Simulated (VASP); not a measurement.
An input for the unnamed code (written as the equivalent of a VASP run, and not itself run):

Unnamed-code input:
```yaml
crystal:
  lattice:
    - [1.7916704, -3.1032642, 0.0000000]
    - [1.7916704, 3.1032642, 0.0000000]
    - [0.0000000, 0.0000000, 5.6389733]
  atoms:
    - { symbol: Tl, position: [0.3333330, 0.6666670, 0.2500000] }
    - { symbol: Tl, position: [0.6108532, 0.2775192, 0.7500000] }
kpoints:
  mp_grid: { grid: [12, 12, 6] }
hamiltonian:
  xc: pbe
  pseudopotentials: { kind: paw }
scf:
  occupations: { method: methfessel_paxton, width: 0.1 }
  max_iter: 100
output: { forces: true, stress: true, eigenvalues: true }
```

### Question
Write the VASP files for the same calculation (PBE).

### Answer
This is not unique; one that fits is 
File POSCAR:
```
Tl
11.2779470
  0.1588649407  -0.2751621589   0.0000000000
  0.1588649407   0.2751621589   0.0000000000
  0.0000000000   0.0000000000   0.4999999861
Tl
2
Direct
  0.3333330000   0.6666670000   0.2500000000
  0.6108531622   0.2775191622   0.7500000000
```

KPOINTS:
```
Regular mesh
0
G
  12 12 6
0 0 0
```

INCAR:
```
SYSTEM = Tl
PREC = Accurate; ENCUT = 480; LREAL = .False.
LASPH = .True.
EDIFF = 1E-7; NELM = 100; ALGO = Normal
LMAXMIX = 4
ISMEAR = 1; SIGMA = 0.1
GGA = PE
ISIF = 2
LWAVE = .False.; LCHARG = .False.
```

POTCAR, in this order: Tl_d (PBE.64 set). Program: vasp_std.

The two are equivalent in intent, not identical: each code has its own PAW files, so the cut-off isn't converted (ENCUT is set for VASP's; basis.ecutwfc is left out, and the unnamed code then takes the one that its files recommend); the unnamed code stops its SCF on the density residual and VASP on the energy change (EDIFF).

The compound is Tl in the hcp structure. This cell was strained or had an atom moved on purpose.
